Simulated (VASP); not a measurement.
Given:

```
CELL_PARAMETERS angstrom
      0.00000     2.15853     2.15853
      2.15853     0.00000     2.15853
      2.15853     2.15853     0.00000
ATOMIC_POSITIONS crystal
  Be 0.25000 0.25000 0.25000
  Be 0.75000 0.75000 0.75000
  C  0.00000 0.00000 0.00000
```

The numbers are results of PBEsol GGA, VASP's PBE PAW potentials (set 64) (plane waves; VASP 6.6.1), not measurements. Run with 600 eV cut-off, 12×12×12 Γ-centred mesh, Gaussian smearing of 0.050 eV, potentials Be C.

Each row applies one change to this cell, which was relaxed at other settings and keeps the small stress of the first row; at a fixed cut-off the stress holds a Pulay part, so it need not integrate to ΔE exactly. Stress is in GPa, positive when the cell is compressed; gaps are those on the k-mesh, and 0.00 means metallic.

```json
[
 {"change": "none", "ΔE (meV/atom)": "0.0", "σxx": "-0.34", "σyy": "-0.34", "σzz": "-0.34", "largest shear component, with its sign (GPa)": "0.00", "gap (eV)": "1.06"},
 {"change": "uniaxial strain of +0.5 % along z", "ΔE (meV/atom)": "0.3", "σxx": "-0.42", "σyy": "-0.42", "σzz": "-3.19", "largest shear component, with its sign (GPa)": "0.00", "gap (eV)": "1.02"},
 {"change": "uniaxial strain of -0.5 % along z", "ΔE (meV/atom)": "0.3", "σxx": "-0.24", "σyy": "-0.24", "σzz": "2.57", "largest shear component, with its sign (GPa)": "0.00", "gap (eV)": "0.99"},
 {"change": "uniaxial strain of +1.0 % along z", "ΔE (meV/atom)": "1.3", "σxx": "-0.50", "σyy": "-0.50", "σzz": "-5.99", "largest shear component, with its sign (GPa)": "0.00", "gap (eV)": "0.99"},
 {"change": "uniaxial strain of -1.0 % along z", "ΔE (meV/atom)": "1.1", "σxx": "-0.13", "σyy": "-0.13", "σzz": "5.54", "largest shear component, with its sign (GPa)": "0.00", "gap (eV)": "0.92"},
 {"change": "uniaxial strain of +1.5 % along z", "ΔE (meV/atom)": "2.8", "σxx": "-0.56", "σyy": "-0.56", "σzz": "-8.74", "largest shear component, with its sign (GPa)": "0.00", "gap (eV)": "0.95"},
 {"change": "uniaxial strain of -1.5 % along z", "ΔE (meV/atom)": "?", "σxx": "?", "σyy": "?", "σzz": "?", "largest shear component, with its sign (GPa)": "?", "gap (eV)": "?"},
 {"change": "uniaxial strain of +2.0 % along z", "ΔE (meV/atom)": "4.9", "σxx": "-0.61", "σyy": "-0.61", "σzz": "-11.43", "largest shear component, with its sign (GPa)": "0.00", "gap (eV)": "0.91"},
 {"change": "uniaxial strain of -2.0 % along z", "ΔE (meV/atom)": "4.8", "σxx": "0.12", "σyy": "0.12", "σzz": "11.65", "largest shear component, with its sign (GPa)": "0.00", "gap (eV)": "0.77"},
 {"change": "uniaxial strain of +2.5 % along z", "ΔE (meV/atom)": "7.5", "σxx": "-0.65", "σyy": "-0.65", "σzz": "-14.08", "largest shear component, with its sign (GPa)": "0.00", "gap (eV)": "0.87"},
 {"change": "uniaxial strain of -2.5 % along z", "ΔE (meV/atom)": "7.6", "σxx": "0.26", "σyy": "0.26", "σzz": "14.80", "largest shear component, with its sign (GPa)": "0.00", "gap (eV)": "0.70"},
 {"change": "uniaxial strain of +3.0 % along z", "ΔE (meV/atom)": "10.7", "σxx": "-0.68", "σyy": "-0.68", "σzz": "-16.68", "largest shear component, with its sign (GPa)": "0.00", "gap (eV)": "0.84"},
 {"change": "uniaxial strain of -3.0 % along z", "ΔE (meV/atom)": "?", "σxx": "?", "σyy": "?", "σzz": "?", "largest shear component, with its sign (GPa)": "?", "gap (eV)": "?"}
]
```

Question: Fill in the missing entries.

Answer: 
- uniaxial strain of -1.5 % along z, ΔE (meV/atom): 2.6
- uniaxial strain of -1.5 % along z, σxx: -0.01
- uniaxial strain of -1.5 % along z, σyy: -0.01
- uniaxial strain of -1.5 % along z, σzz: 8.57
- uniaxial strain of -1.5 % along z, largest shear component, with its sign (GPa): 0.00
- uniaxial strain of -1.5 % along z, gap (eV): 0.85
- uniaxial strain of -3.0 % along z, ΔE (meV/atom): 11.1
- uniaxial strain of -3.0 % along z, σxx: 0.42
- uniaxial strain of -3.0 % along z, σyy: 0.42
- uniaxial strain of -3.0 % along z, σzz: 18.01
- uniaxial strain of -3.0 % along z, largest shear component, with its sign (GPa): 0.00
- uniaxial strain of -3.0 % along z, gap (eV): 0.63

Failed runs are left out, and for metals the shear rows, which the mesh's noise covers.

The compound is Be2C in the antifluorite structure.
